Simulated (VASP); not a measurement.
Level of theory: LDA (Ceperley-Alder, Perdew-Zunger), VASP's LDA PAW potentials (set 64) (plane waves; VASP).

Input for VASP

INCAR:
```
# general
SYSTEM  = ZrN
PREC    = Accurate
ENCUT   = 400
LREAL   = F
LASPH   = T

# electronic loop
EDIFF   = 1E-6
NELM    = 100
ALGO    = Normal
LMAXMIX = 4

# smearing
ISMEAR  = 0
SIGMA   = 0.05

# ions
ISIF    = 2

# output
LWAVE   = F
LCHARG  = F
```

**KPOINTS**
```
Automatic mesh
0
Gamma
8 8 8
0.5 0.5 0.5
```

POSCAR:
```
ZrN
4.6633240
  0.0000000000   0.5000000000   0.5000000000
  0.5000000000   0.0000000000   0.5000000000
  0.5000000000   0.5000000000   0.0000000000
Zr N
1 1
direct
  0.5000000000   0.5000000000   0.5000000000
  0.0000000000   0.0000000000   0.0000000000
```

POTCAR, in this order: Zr_sv N (LDA.64 set). Program: vasp_std.

What VASP printed:

**OUTCAR**
```
 ion  position               nearest neighbor table
   1  0.500  0.500  0.500-   2 2.33   2 2.33   2 2.33   2 2.33   2 2.33   2 2.33
   2  0.000  0.000  0.000-   1 2.33   1 2.33   1 2.33   1 2.33   1 2.33   1 2.33
  LATTYP: Found a face centered cubic cell.
 ALAT       =     4.6633240000
 Subroutine PRICEL returns:
 Original cell was already a primitive cell.
 Subroutine GETGRP returns: Found 48 space group operations
The static configuration has the point symmetry O_h .
The dynamic configuration has the point symmetry O_h .
 Subroutine INISYM returns: Found 48 space group operations
 Subroutine IBZKPT returns following result:
 Found     60 irreducible k-points:

 Following reciprocal coordinates:
            Coordinates               Weight
  0.062500  0.062500  0.062500      8.000000
  0.187500  0.062500  0.062500     24.000000
  0.312500  0.062500  0.062500     24.000000
  0.437500  0.062500  0.062500     24.000000
 -0.437500  0.062500  0.062500     24.000000
 -0.312500  0.062500  0.062500     24.000000
 -0.187500  0.062500  0.062500     24.000000
 -0.062500  0.062500  0.062500     24.000000
  0.187500  0.187500  0.062500     24.000000
...
```

OSZICAR:
```
       N       E                     dE             d eps       ncg     rms          rms(c)
DAV:   1     0.914138940529E+02    0.91414E+02   -0.78901E+03  1440   0.113E+03
DAV:   2    -0.192925952062E+02   -0.11071E+03   -0.10609E+03  1772   0.318E+02
DAV:   3    -0.255710043358E+02   -0.62784E+01   -0.60993E+01  2444   0.657E+01
DAV:   4    -0.256954495700E+02   -0.12445E+00   -0.12440E+00  1792   0.692E+00
DAV:   5    -0.256969102479E+02   -0.14607E-02   -0.14605E-02  2000   0.691E-01    0.201E+01
DAV:   6    -0.224697268182E+02    0.32272E+01   -0.18244E+01  1724   0.324E+01    0.876E+00
DAV:   7    -0.223228663965E+02    0.14686E+00   -0.13313E+00  1820   0.870E+00    0.572E+00
DAV:   8    -0.222880791813E+02    0.34787E-01   -0.25404E-01  1696   0.419E+00    0.820E-01
DAV:   9    -0.222830070228E+02    0.50722E-02   -0.60199E-02  1796   0.159E+00    0.425E-01
DAV:  10    -0.222821463303E+02    0.86069E-03   -0.62084E-03  1672   0.802E-01    0.190E-01
DAV:  11    -0.222821199957E+02    0.26335E-04   -0.29242E-04  1648   0.202E-01    0.348E-02
DAV:  12    -0.222821152081E+02    0.47877E-05   -0.14201E-05  1996   0.341E-02    0.690E-03
DAV:  13    -0.222821151401E+02    0.68013E-07   -0.60328E-07   968   0.961E-03
   1 F= -.22282115E+02 E0= -.22281465E+02  d E =-.129966E-02
```

OUTCAR:
```
------------------------ aborting loop because EDIFF is reached ----------------------------------------
  FORCE on cell =-STRESS in cart. coord.  units (eV):
  Direction    XX          YY          ZZ          XY          YZ          ZX
  --------------------------------------------------------------------------------------
  Total       -3.6978026     -3.6978026     -3.6978026      0.0000000     -0.0000000     -0.0000000
  in kB     -233.6832196   -233.6832196   -233.6832196      0.0000000     -0.0000000     -0.0000000
  external PRESSURE =    -233.6832196 kB  Pullay stress =       0.0000000 kB
  volume of cell :       25.35
      direct lattice vectors                 reciprocal lattice vectors
     0.000000000  2.331662000  2.331662000    -0.214439314  0.214439314  0.214439314
     2.331662000  0.000000000  2.331662000     0.214439314 -0.214439314  0.214439314
     2.331662000  2.331662000  0.000000000     0.214439314  0.214439314 -0.214439314
  FREE ENERGIE OF THE ION-ELECTRON SYSTEM (eV)
  ---------------------------------------------------
  free  energy   TOTEN  =       -22.2821151401 eV

  energy  without entropy=      -22.2808154844  energy(sigma->0) =      -22.28146531
```
(Selected blocks of OUTCAR.)

File OUTCAR:
```
 val. band max:       11.0592435718   @ k =   0.4375   0.1875   0.0625

 cond. band min:      11.1598782479   @ k =  -0.1875   0.1875   0.0625


 Fermi energy:        11.0731042986

 k-point     1 :       0.0625    0.0625    0.0625
  band No.  band energies     occupation
      1     -38.3182      2.00000
      2     -16.1772      2.00000
      3     -16.1391      2.00000
      4     -16.1391      2.00000
      5      -4.6630      2.00000
      6       8.1799      2.00000
      7       8.2988      2.00000
      8       8.2988      2.00000
      9      10.7846      2.00000
     10      10.7846      2.00000
     11      10.7895      2.00000
     12      12.8009      0.00000

 k-point     2 :       0.1875    0.0625    0.0625
  band No.  band energies     occupation
      1     -38.2967      2.00000
      2     -16.3598      2.00000
      3     -16.1827      2.00000
      4     -16.1427      2.00000
      5      -4.3109      2.00000
      6       6.8945      2.00000
      7       7.3490      2.00000
      8       7.7809      2.00000
      9      11.0544      1.40283
     10      11.0558      1.37633
     11      11.6925      0.00000
     12      13.2710      0.00000

 k-point     3 :       0.3125    0.0625    0.0625
  band No.  band energies     occupation
      1     -38.2547      2.00000
      2     -16.7139      2.00000
      3     -16.2234      2.00000
      4     -16.1703      2.00000
      5      -3.6202      2.00000
      6       5.3025      2.00000
      7       6.3563      2.00000
      8       6.7256      2.00000
      9      11.6690      0.00000
     10      12.0024      0.00000
     11      12.8621      0.00000
     12      14.9919      0.00000

 k-point     4 :       0.4375    0.0625    0.0625
  band No.  band energies     occupation
      1     -38.2167      2.00000
      2     -17.0138      2.00000
      3     -16.2465      2.00000
      4     -16.2056      2.00000
      5      -2.9629      2.00000
      6       4.1187      2.00000
...
```

At this cut-off the stress carries a Pulay error, which pulls relaxed volumes low.

The structure comes from a computed database's ZrN entry; how it stands against other phases isn't given here. The cell was not relaxed at this level. The electron count is odd and the run is not spin-polarised, which forces a metal.
